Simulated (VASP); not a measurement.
Write the native input for VASP 6.6.1 that does the following.

| Item | Value |
| --- | --- |
| Task | single point |
| Functional | r2SCAN |
| Potentials or basis | VASP PAW PBE potentials, release 64 (Ac, N) |
| Cutoff | 520 eV |
| k mesh | 10 × 10 × 10 |
| Occupations | gaussian, width 0.05 eV |
| Spin | no spin polarisation |
| Dipole correction | no |
| Further INCAR settings | ALGO = Normal; EDIFF = 1e-06; NBANDS = 15 |

Crystal: AcN.

```xyz
2
Lattice="0.0000 2.9167 2.9167 2.9167 0.0000 2.9167 2.9167 2.9167 0.0000" Properties=species:S:1:pos:R:3 pbc="T T T"
Ac    0.0000    0.1200    0.0000
N     1.4583    1.4583    1.4583
```

The cell comes from a database or a generator and needn't be the stable form of this composition.

The cell isn't the ideal one: atom 1 (Ac) moved 0.12 Å along y.

These files were run (other wordings do the same):

POSCAR

```
AcN
1.0
    0.0000000000      2.9166987831      2.9166987831
    2.9166987831      0.0000000000      2.9166987831
    2.9166987831      2.9166987831      0.0000000000
Ac N
1 1
Direct
    0.0205712021     -0.0205712021      0.0205712021
    0.2500000000      0.2500000000      0.2500000000
```

INCAR.step1

```
SYSTEM = AcN
ALGO = Normal
EDIFF = 1E-4
ENCUT = 520
GGA = PE
ISMEAR = 0
LASPH = .True.
LCHARG = .False.
LREAL = .False.
LWAVE = .True.
NBANDS = 15
NELM = 100
PREC = Accurate
SIGMA = 0.05
```

INCAR.step2

```
SYSTEM = AcN
ALGO = Normal
EDIFF = 1E-6
ENCUT = 520
ISIF = 2
ISMEAR = 0
ISTART = 1
LASPH = .True.
LCHARG = .True.
LELF = .True.
LMIXTAU = .True.
LREAL = .False.
LVHAR = .True.
LWAVE = .False.
METAGGA = R2SCAN
NBANDS = 15
NELM = 100
PREC = Accurate
SIGMA = 0.05
```

KPOINTS

```
k-points
0
Gamma
  10 10 10
  0 0 0
```

Potentials or basis: VASP PAW PBE potentials, release 64 (Ac, N).

Command:

```console
$ cat potpaw_PBE.64/Ac/POTCAR potpaw_PBE.64/N/POTCAR > POTCAR
$ cp INCAR.step1 INCAR
$ mpirun -np 1 vasp_std > vasp.out
$ cp INCAR.step2 INCAR
$ mpirun -np 1 vasp_std > vasp.out
```

It gave:

The pressure is 0.2 GPa, the largest force is 0.683 eV/Å and the band gap on the k mesh is 0.47 eV, indirect (least direct gap 2.33 eV).

Caveat: the PAW data sets were made with another functional, which shifts forces and pressure a little; spin-orbit coupling is left out, which moves the levels of the heavy elements.

It took 5 min on 1 thread of Intel(R) Xeon(R) 6975P-C (Granite Rapids), with other jobs on the host, peak memory 0.31 GiB.
